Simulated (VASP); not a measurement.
# Which magnetic order does Fe2O3 (Hematite) take?, part 2 of 4

Aim: compare collinear orders of Fe2O3 (Hematite). The start is a cell from a database of measured crystal structures.

VASP 6.6.1, plane waves and PAW; the level of theory is named at each step.

Still holding for the runs below: The magnetic state follows from one typed start and may not be the lowest.

So far: The starting structure; Magnetic order, 10 atoms, start order ferro.

**2. Magnetic order, 10 atoms, start order ferro (continued)**

Level of this step: PBE, DFT+U (Fe d 4.5 eV), spin-polarised, from parallel moments; plane waves and PAW (Fe, O) (VASP).

Spin density in the ac plane of the conventional cell at fractional y = 0.000, with atoms of Fe and O within 0.2 Å of it.

Ten even steps from '0' (0.0 e/Å³) to '9' (5.5 e/Å³), each cell a mean:
```
00000000000000
00000000000000
42000000000003
94000000000027
20000000000001
00000000000000
00000000000000
41000000000013
94000000000027
21000000000002
00000000000000
00000000000000
00000000000000
00000000000000
42000000000013
94000000000027
21000000000001
00000000000000
00000000000000
42000000000003
94000000000027
21000000000002
00000000000000
00000000000000
```
Columns run along a (5.0 Å), rows up along c (13.8 Å), edges of the conventional cell, whose origin can differ from the input's. Atoms in or near the plane, at fractional coordinates: Fe at (0.00, 0.86), Fe at (0.00, 0.64), Fe at (0.00, 0.14), Fe at (0.00, 0.36), O at (0.31, 0.75), O at (0.33, 0.42), O at (0.36, 0.08), O at (0.69, 0.25), O at (0.67, 0.58), O at (0.64, 0.92).

Valence density in the ac plane of the conventional cell at fractional y = 0.000, with atoms of Fe and O within 0.2 Å of it. It is the smooth field of the valence electrons, not physical close to the nuclei.

Ten even steps from '_' (0.0 e/Å³) to '@' (6.8 e/Å³), each cell a mean:
```
________________....________
______________..**%%==..____
==::__________..==**--....--
@@==____________________::##
::..__......______________..
____..++@@++..______________
____..==**==..______________
==::____________________..--
@@==____________......__::##
::..__________..**%%==..__::
______________..==**--______
____________________________
________....________________
______::##%%--______________
==::__::++++::__________..--
@@==____________________::##
::..______________....____..
________________--%%%%--____
________________::**++::____
==::____________________..--
@@==..__....____________::##
::..__::##%%--____________::
______..++++::______________
____________________________
```
Columns run along a (5.0 Å), rows up along c (13.8 Å), edges of the conventional cell, whose origin can differ from the input's. Atoms in or near the plane, at fractional coordinates: Fe at (0.00, 0.86), Fe at (0.00, 0.64), Fe at (0.00, 0.14), Fe at (0.00, 0.36), O at (0.31, 0.75), O at (0.33, 0.42), O at (0.36, 0.08), O at (0.69, 0.25), O at (0.67, 0.58), O at (0.64, 0.92).

The largest moment at the end is 4.37 μB, and the moments of the cell sum to 20.00 μB.

**3. Magnetic order, 10 atoms, start order antiferro**

This step: PBE, DFT+U (Fe d 4.5 eV), spin-polarised, from moments of both signs; plane waves and PAW (Fe, O) (VASP 6.6.1).

Input file INCAR:

```
SYSTEM = Fe2O3
PREC = Normal
ENCUT = 480
EDIFF = 1E-06
NELM = 150
ISMEAR = -1
SIGMA = 0.1
LREAL = .FALSE.
ALGO = Normal
GGA = PE
NBANDS = 49
ISPIN = 2
MAGMOM = 4 4 -4 -4 0 0 0 0 0 0
LDAU = .TRUE.
LDAUTYPE = 2
LDAUL = 2 -1
LDAUU = 4.5 0
LDAUJ = 0 0
LDAUPRINT = 1
LASPH = .TRUE.
LMAXMIX = 4
LORBIT = 11
LWAVE = .FALSE.
LCHARG = .TRUE.
KPAR = 4
AMIX = 0.2
BMIX = 1E-04
AMIX_MAG = 0.8
BMIX_MAG = 1E-04
```

Input file POSCAR:

```
Fe2O3
1.0
    2.5190000000      1.4543453281      4.5906666667
   -2.5190000000      1.4543453281      4.5906666667
    0.0000000000     -2.9086906562      4.5906666667
Fe O
4 6
Direct
    0.3553000000      0.3553000000      0.3553000000
    0.1447000000      0.1447000000      0.1447000000
    0.6447000000      0.6447000000      0.6447000000
    0.8553000000      0.8553000000      0.8553000000
    0.5559000000      0.9441000000      0.2500000000
    0.2500000000      0.5559000000      0.9441000000
    0.9441000000      0.2500000000      0.5559000000
    0.4441000000      0.0559000000      0.7500000000
    0.7500000000      0.4441000000      0.0559000000
    0.0559000000      0.7500000000      0.4441000000
```

Input file KPOINTS:

```
Automatic mesh
0
Gamma
6 6 6
0 0 0
```

The projector-augmented-wave data sets are Fe and O (PBE family, release 64).

The run is started by

```
$ mpirun -np 4 vasp_std
```

The program printed:

```text
[... set-up lines as in an earlier step ...]
 entering main loop
       N       E                     dE             d eps       ncg     rms          rms(c)
DAV:   1     0.800036709638E+03    0.80004E+03   -0.29461E+04  6272   0.155E+03
DAV:   2     0.577852979281E+02   -0.74225E+03   -0.67473E+03  6523   0.416E+02
DAV:   3    -0.821756306148E+02   -0.13996E+03   -0.13258E+03  7455   0.204E+02
DAV:   4    -0.904323535763E+02   -0.82567E+01   -0.82001E+01  7447   0.551E+01
DAV:   5    -0.907169143108E+02   -0.28456E+00   -0.28419E+00  8392   0.101E+01    0.527E+01
DAV:   6    -0.694702639458E+02    0.21247E+02   -0.41105E+01 10240   0.821E+01    0.538E+01
DAV:   7    -0.671960822916E+02    0.22742E+01   -0.22662E+01 11312   0.667E+01    0.494E+01
DAV:   8    -0.694861745393E+02   -0.22901E+01   -0.12182E+01  9451   0.636E+01    0.287E+01
DAV:   9    -0.736102898548E+02   -0.41241E+01   -0.39463E+01  9262   0.170E+02    0.532E+01
DAV:  10    -0.674417339738E+02    0.61686E+01   -0.39719E+01  8378   0.972E+01    0.143E+01
DAV:  11    -0.679284384823E+02   -0.48670E+00   -0.41568E+00  6778   0.110E+01    0.650E+00
DAV:  12    -0.675715989633E+02    0.35684E+00   -0.51258E-01  8855   0.156E+01    0.312E+00
DAV:  13    -0.675670244946E+02    0.45745E-02   -0.14529E-01  8066   0.233E+00    0.233E+00
DAV:  14    -0.675762466132E+02   -0.92221E-02   -0.63657E-03  9095   0.706E-01    0.208E+00
DAV:  15    -0.675558152732E+02    0.20431E-01   -0.38291E-02  7272   0.442E+00    0.837E-01
DAV:  16    -0.675501075087E+02    0.57078E-02   -0.27565E-02 10255   0.190E+00    0.257E-01
DAV:  17    -0.675509507002E+02   -0.84319E-03   -0.52853E-03 10840   0.671E-01    0.157E-01
DAV:  18    -0.675511805118E+02   -0.22981E-03   -0.59527E-04 10151   0.249E-01    0.187E-01
DAV:  19    -0.675510468056E+02    0.13371E-03   -0.10693E-03  6752   0.626E-01    0.667E-02
DAV:  20    -0.675510679717E+02   -0.21166E-04   -0.12317E-04  7407   0.663E-02    0.284E-02
DAV:  21    -0.675510583264E+02    0.96453E-05   -0.27352E-05  9696   0.103E-01    0.266E-02
DAV:  22    -0.675510647191E+02   -0.63927E-05   -0.17978E-05  7061   0.983E-02    0.288E-02
DAV:  23    -0.675510620851E+02    0.26341E-05   -0.26099E-06  4277   0.299E-02    0.106E-02
DAV:  24    -0.675510624549E+02   -0.36979E-06   -0.74403E-06  8022   0.236E-02
   1 F= -.67551062E+02 E0= -.67551031E+02  d E =-.624899E-04  mag=    -0.0000
```

The job ended after 93 s (4 MPI ranks of Intel Xeon Platinum 8259CL at 2.50GHz (Skylake/Cascade Lake), shared host; peak memory 1.3 GiB; 6.1 min of CPU time).

From OUTCAR (step 3):

```text
 Found     32 irreducible k-points:

   NELECT =      68.0000    total number of electrons

atom =   1  type =  1  l = 2

 onsite density matrix

spin component  1

  1.0083  0.0318  0.0000 -0.0066  0.0000
  0.0318  1.0203 -0.0000 -0.0000 -0.0066
  0.0000 -0.0000  0.9826 -0.0000  0.0000
 -0.0066 -0.0000 -0.0000  1.0203 -0.0318
  0.0000 -0.0066  0.0000 -0.0318  1.0083

spin component  2

  0.1551  0.1025  0.0000 -0.0065 -0.0000
  0.1025  0.2075 -0.0000 -0.0000 -0.0065
  0.0000 -0.0000  0.0924 -0.0000  0.0000
 -0.0065 -0.0000 -0.0000  0.2075 -0.1025
 -0.0000 -0.0065  0.0000 -0.1025  0.1551

 occupancies and eigenvectors

  o =  0.0753  v =  0.0000  0.0000  0.0000  0.0000  0.0000 -0.0497 -0.0001  0.0000 -0.6135 -0.7881      0.0000  0.0000  0.0000  0.0000  0.0000  0.0000  0.0000  0.0000  0.0000  0.0000
  o =  0.0753  v =  0.0000  0.0000  0.0000  0.0000  0.0000 -0.7881  0.6135 -0.0000 -0.0001  0.0497      0.0000  0.0000  0.0000  0.0000  0.0000  0.0000  0.0000  0.0000  0.0000  0.0000
  o =  0.0924  v =  0.0000  0.0000  0.0000  0.0000  0.0000 -0.0000 -0.0000 -1.0000 -0.0000 -0.0000      0.0000  0.0000  0.0000  0.0000  0.0000  0.0000  0.0000  0.0000  0.0000  0.0000
  o =  0.2873  v =  0.0000  0.0000  0.0000  0.0000  0.0000  0.0387 -0.0000  0.0000 -0.7897  0.6123      0.0000  0.0000  0.0000  0.0000  0.0000  0.0000  0.0000  0.0000  0.0000  0.0000
  o =  0.2873  v =  0.0000  0.0000  0.0000  0.0000  0.0000 -0.6123 -0.7897  0.0000  0.0000  0.0387      0.0000  0.0000  0.0000  0.0000  0.0000  0.0000  0.0000  0.0000  0.0000  0.0000
  o =  0.9812  v = -0.1564  0.0001  0.0000 -0.6397 -0.7526  0.0000  0.0000  0.0000  0.0000  0.0000      0.0000  0.0000  0.0000  0.0000  0.0000  0.0000  0.0000  0.0000  0.0000  0.0000
  o =  0.9812  v =  0.7526 -0.6397  0.0000 -0.0001 -0.1564  0.0000  0.0000  0.0000  0.0000  0.0000      0.0000  0.0000  0.0000  0.0000  0.0000  0.0000  0.0000  0.0000  0.0000  0.0000
  o =  0.9826  v = -0.0000  0.0000  1.0000  0.0000  0.0000  0.0000  0.0000  0.0000  0.0000  0.0000      0.0000  0.0000  0.0000  0.0000  0.0000  0.0000  0.0000  0.0000  0.0000  0.0000
  o =  1.0474  v =  0.1301 -0.0000  0.0000 -0.7687  0.6263  0.0000  0.0000  0.0000  0.0000  0.0000      0.0000  0.0000  0.0000  0.0000  0.0000  0.0000  0.0000  0.0000  0.0000  0.0000
  o =  1.0474  v = -0.6263 -0.7687  0.0000  0.0000  0.1301  0.0000  0.0000  0.0000  0.0000  0.0000      0.0000  0.0000  0.0000  0.0000  0.0000  0.0000  0.0000  0.0000  0.0000  0.0000

atom =   2  type =  1  l = 2

 onsite density matrix

spin component  1

  1.0083 -0.0318  0.0000 -0.0066 -0.0000
 -0.0318  1.0203 -0.0000  0.0000 -0.0066
  0.0000 -0.0000  0.9826  0.0000  0.0000
 -0.0066  0.0000  0.0000  1.0203  0.0318
 -0.0000 -0.0066  0.0000  0.0318  1.0083

spin component  2

  0.1551 -0.1025 -0.0000 -0.0065  0.0000
 -0.1025  0.2075 -0.0000  0.0000 -0.0065
 -0.0000 -0.0000  0.0924  0.0000  0.0000
 -0.0065  0.0000  0.0000  0.2075  0.1025
  0.0000 -0.0065  0.0000  0.1025  0.1551

 occupancies and eigenvectors

  o =  0.0753  v =  0.0000  0.0000  0.0000  0.0000  0.0000 -0.0496  0.0002 -0.0000 -0.6135  0.7882      0.0000  0.0000  0.0000  0.0000  0.0000  0.0000  0.0000  0.0000  0.0000  0.0000
  o =  0.0753  v =  0.0000  0.0000  0.0000  0.0000  0.0000 -0.7882 -0.6135  0.0000 -0.0002 -0.0496      0.0000  0.0000  0.0000  0.0000  0.0000  0.0000  0.0000  0.0000  0.0000  0.0000
  o =  0.0924  v =  0.0000  0.0000  0.0000  0.0000  0.0000  0.0000 -0.0000 -1.0000  0.0000 -0.0000      0.0000  0.0000  0.0000  0.0000  0.0000  0.0000  0.0000  0.0000  0.0000  0.0000
  o =  0.2873  v =  0.0000  0.0000  0.0000  0.0000  0.0000  0.0388 -0.0001 -0.0000 -0.7897 -0.6123      0.0000  0.0000  0.0000  0.0000  0.0000  0.0000  0.0000  0.0000  0.0000  0.0000
  o =  0.2873  v =  0.0000  0.0000  0.0000  0.0000  0.0000 -0.6123  0.7897 -0.0000 -0.0001 -0.0388      0.0000  0.0000  0.0000  0.0000  0.0000  0.0000  0.0000  0.0000  0.0000  0.0000
  o =  0.9812  v = -0.1562  0.0001 -0.0000 -0.6397  0.7526  0.0000  0.0000  0.0000  0.0000  0.0000      0.0000  0.0000  0.0000  0.0000  0.0000  0.0000  0.0000  0.0000  0.0000  0.0000
  o =  0.9812  v =  0.7526  0.6397 -0.0000  0.0001  0.1562  0.0000  0.0000  0.0000  0.0000  0.0000      0.0000  0.0000  0.0000  0.0000  0.0000  0.0000  0.0000  0.0000  0.0000  0.0000
  o =  0.9826  v =  0.0000  0.0000  1.0000 -0.0000  0.0000  0.0000  0.0000  0.0000  0.0000  0.0000      0.0000  0.0000  0.0000  0.0000  0.0000  0.0000  0.0000  0.0000  0.0000  0.0000
  o =  1.0474  v =  0.1301 -0.0000 -0.0000 -0.7687 -0.6263  0.0000  0.0000  0.0000  0.0000  0.0000      0.0000  0.0000  0.0000  0.0000  0.0000  0.0000  0.0000  0.0000  0.0000  0.0000
  o =  1.0474  v = -0.6263  0.7687 -0.0000 -0.0000 -0.1301  0.0000  0.0000  0.0000  0.0000  0.0000      0.0000  0.0000  0.0000  0.0000  0.0000  0.0000  0.0000  0.0000  0.0000  0.0000

atom =   3  type =  1  l = 2

 onsite density matrix

spin component  1

spin component  2

 occupancies and eigenvectors

  o =  0.0753  v = -0.0494 -0.0003  0.0000 -0.6135 -0.7882  0.0000  0.0000  0.0000  0.0000  0.0000      0.0000  0.0000  0.0000  0.0000  0.0000  0.0000  0.0000  0.0000  0.0000  0.0000
  o =  0.0753  v = -0.7882  0.6135 -0.0000 -0.0003  0.0494  0.0000  0.0000  0.0000  0.0000  0.0000      0.0000  0.0000  0.0000  0.0000  0.0000  0.0000  0.0000  0.0000  0.0000  0.0000
[...]
o =  0.0753  v = -0.7881 -0.6135  0.0000  0.0002 -0.0500  0.0000  0.0000  0.0000  0.0000  0.0000      0.0000  0.0000  0.0000  0.0000  0.0000  0.0000  0.0000  0.0000  0.0000  0.0000
  o =  0.0924  v =  0.0000 -0.0000 -1.0000  0.0000 -0.0000  0.0000  0.0000  0.0000  0.0000  0.0000      0.0000  0.0000  0.0000  0.0000  0.0000  0.0000  0.0000  0.0000  0.0000  0.0000
  o =  0.2873  v =  0.0387 -0.0000 -0.0000 -0.7897 -0.6123  0.0000  0.0000  0.0000  0.0000  0.0000      0.0000  0.0000  0.0000  0.0000  0.0000  0.0000  0.0000  0.0000  0.0000  0.0000
  o =  0.2873  v = -0.6123  0.7897 -0.0000 -0.0000 -0.0387  0.0000  0.0000  0.0000  0.0000  0.0000      0.0000  0.0000  0.0000  0.0000  0.0000  0.0000  0.0000  0.0000  0.0000  0.0000
  o =  0.9812  v =  0.0000  0.0000  0.0000  0.0000  0.0000 -0.1562  0.0001 -0.0000 -0.6397  0.7526      0.0000  0.0000  0.0000  0.0000  0.0000  0.0000  0.0000  0.0000  0.0000  0.0000
  o =  0.9812  v =  0.0000  0.0000  0.0000  0.0000  0.0000  0.7526  0.6397 -0.0000  0.0001  0.1562      0.0000  0.0000  0.0000  0.0000  0.0000  0.0000  0.0000  0.0000  0.0000  0.0000
  o =  0.9826  v =  0.0000  0.0000  0.0000  0.0000  0.0000  0.0000  0.0000  1.0000 -0.0000  0.0000      0.0000  0.0000  0.0000  0.0000  0.0000  0.0000  0.0000  0.0000  0.0000  0.0000
  o =  1.0474  v =  0.0000  0.0000  0.0000  0.0000  0.0000  0.1300  0.0000 -0.0000 -0.7687 -0.6263      0.0000  0.0000  0.0000  0.0000  0.0000  0.0000  0.0000  0.0000  0.0000  0.0000
  o =  1.0474  v =  0.0000  0.0000  0.0000  0.0000  0.0000 -0.6263  0.7687 -0.0000  0.0000 -0.1300      0.0000  0.0000  0.0000  0.0000  0.0000  0.0000  0.0000  0.0000  0.0000  0.0000

 E-fermi :   4.5523

 spin component 1
 k-point     1 :       0.0000    0.0000    0.0000
  band No.  band energies     occupation
    ...
     30       2.8304      1.00000
     31       3.0631      1.00000
     32       3.0631      1.00000
     33       3.2544      1.00000
     34       3.2544      1.00000
     35       5.6482      0.00002
     36       6.0287      0.00000
     37       6.0287      0.00000
     38       6.2369      0.00000
     39       6.2369      0.00000
    ...

 k-point     2 :       0.1667    0.0000   -0.0000
  band No.  band energies     occupation
    ...
     30       2.6493      1.00000
     31       2.7139      1.00000
     32       2.8754      1.00000
     33       3.1089      1.00000
     34       3.3901      0.99999
     35       5.6736      0.00001
     36       5.9350      0.00000
     37       6.0273      0.00000
     38       6.2529      0.00000
     39       6.3078      0.00000
    ...

 k-point     3 :       0.3333    0.0000    0.0000
  band No.  band energies     occupation
    ...
     30       2.3145      1.00000
     31       2.5534      1.00000
     32       2.5984      1.00000
     33       3.0967      1.00000
     34       3.3959      0.99999
     35       5.7274      0.00001
     36       5.8441      0.00000
     37       6.0229      0.00000
     38       6.2218      0.00000
     39       6.3561      0.00000
    ...

 k-point     4 :       0.5000    0.0000   -0.0000
  band No.  band energies     occupation
    ...
     30       2.4708      1.00000
     31       2.5118      1.00000
     32       2.5333      1.00000
     33       3.1461      1.00000
     34       3.3081      1.00000
     35       5.8036      0.00000
     36       5.8238      0.00000
     37       6.0292      0.00000
     38       6.0791      0.00000
     39       6.4045      0.00000
    ...

  Total        4.1924753      4.1924753      1.2308843      0.0000000      0.0000000     -0.0000000
  in kB       66.5669062     66.5669062     19.5436239      0.0000000      0.0000000     -0.0000000
  external PRESSURE =      50.8924788 kB  Pullay stress =       0.0000000 kB

 POSITION                                       TOTAL-FORCE (eV/Angst)
 -----------------------------------------------------------------------------------
      0.00000      0.00000      4.89319        -0.000000     -0.000000     -0.496705
      0.00000      0.00000      1.99281        -0.000000     -0.000000      0.496705
      0.00000      0.00000      8.87881        -0.000000     -0.000000      0.496705
      0.00000      0.00000     11.77919        -0.000000     -0.000000     -0.496705
     -0.97788      1.45435      8.03367        -0.268511     -0.000000     -0.000000
     -0.77056     -1.57404      8.03367         0.134256     -0.232538     -0.000000
      1.74844      0.11969      8.03367         0.134256      0.232538     -0.000000
      0.97788     -1.45435      5.73833         0.268511     -0.000000      0.000000
      0.77056      1.57404      5.73833        -0.134256      0.232538     -0.000000
     -1.74844     -0.11969      5.73833        -0.134256     -0.232538     -0.000000
 -----------------------------------------------------------------------------------
    total drift:                               -0.000000      0.000000     -0.000000

  FREE ENERGIE OF THE ION-ELECTRON SYSTEM (eV)
  ---------------------------------------------------
  free  energy   TOTEN  =       -67.5510624549 eV

  energy  without entropy=      -67.5509999650  energy(sigma->0) =      -67.55103121

 total charge
# of ion       s       p       d       tot
------------------------------------------
    1        0.384   0.554   5.830   6.768
    2        0.384   0.554   5.830   6.768
    3        0.384   0.554   5.830   6.768
    4        0.384   0.554   5.830   6.768
    5        1.567   3.485   0.000   5.052
    6        1.567   3.485   0.000   5.052
    7        1.567   3.485   0.000   5.052
    8        1.567   3.485   0.000   5.052
    9        1.567   3.485   0.000   5.052
   10        1.567   3.485   0.000   5.052
--------------------------------------------------
tot         10.939  23.124  23.322  57.385

 magnetization (x)
# of ion       s       p       d       tot
------------------------------------------
    1        0.016   0.026   4.216   4.257
    2        0.016   0.026   4.216   4.257
    3       -0.016  -0.026  -4.216  -4.257
    4       -0.016  -0.026  -4.216  -4.257
    5       -0.002  -0.068   0.000  -0.070
    6       -0.002  -0.068   0.000  -0.070
    7       -0.002  -0.068   0.000  -0.070
    8        0.002   0.068   0.000   0.070
    9        0.002   0.068   0.000   0.070
   10        0.002   0.068   0.000   0.070
--------------------------------------------------
tot         -0.000   0.000   0.000  -0.000

[... 9 parts as in an earlier step ...]

[... 4 further parts left out ...]
```

This step gave:

```
free energy (TOTEN)            : -67.5511 eV
Fermi energy                   : 4.552 eV
gap on the k-mesh              : 1.989 eV
least direct gap on the k-mesh : 2.099 eV
```

Spin moment in the PAW sphere by atom:

| atom | spin moment in the PAW sphere (μB) |
| --- | --- |
| Fe1 | 4.26 |
| Fe2 | 4.26 |
| Fe3 | -4.26 |
| Fe4 | -4.26 |
| O5 | -0.07 |
| O6 | -0.07 |
| O7 | -0.07 |
| O8 | 0.07 |
| O9 | 0.07 |
| O10 | 0.07 |

Force by atom:

```csv
atom,x (eV/Å),y (eV/Å),z (eV/Å),size
Fe1,0.000,0.000,-0.497,0.497
Fe2,0.000,0.000,0.497,0.497
Fe3,0.000,0.000,0.497,0.497
Fe4,0.000,0.000,-0.497,0.497
O5,-0.269,0.000,0.000,0.269
O6,0.134,-0.233,0.000,0.269
O7,0.134,0.233,0.000,0.269
O8,0.269,0.000,0.000,0.269
O9,-0.134,0.233,0.000,0.269
O10,-0.134,-0.233,0.000,0.269
```

(Part 2 of 4 ends here.)

[Lines on the potential files, build, host, timing and source positions are cut from VASP's logs without a mark.]

[Logs are printed without paths, hosts, clocks, repeated set-up lines and the standing remarks that a program may print on its own settings, such as how far it seeks lower states.]

[Hosts, paths, dates, database ids (printed as entryN), source tags and the programs' standing remarks are cut or masked in the printed files.]

[Runs that stopped without an error message from VASP are left out.]

[In band tables of VASP the shares of atoms and orbitals are scaled to a sum of 1 inside the atoms' spheres.]
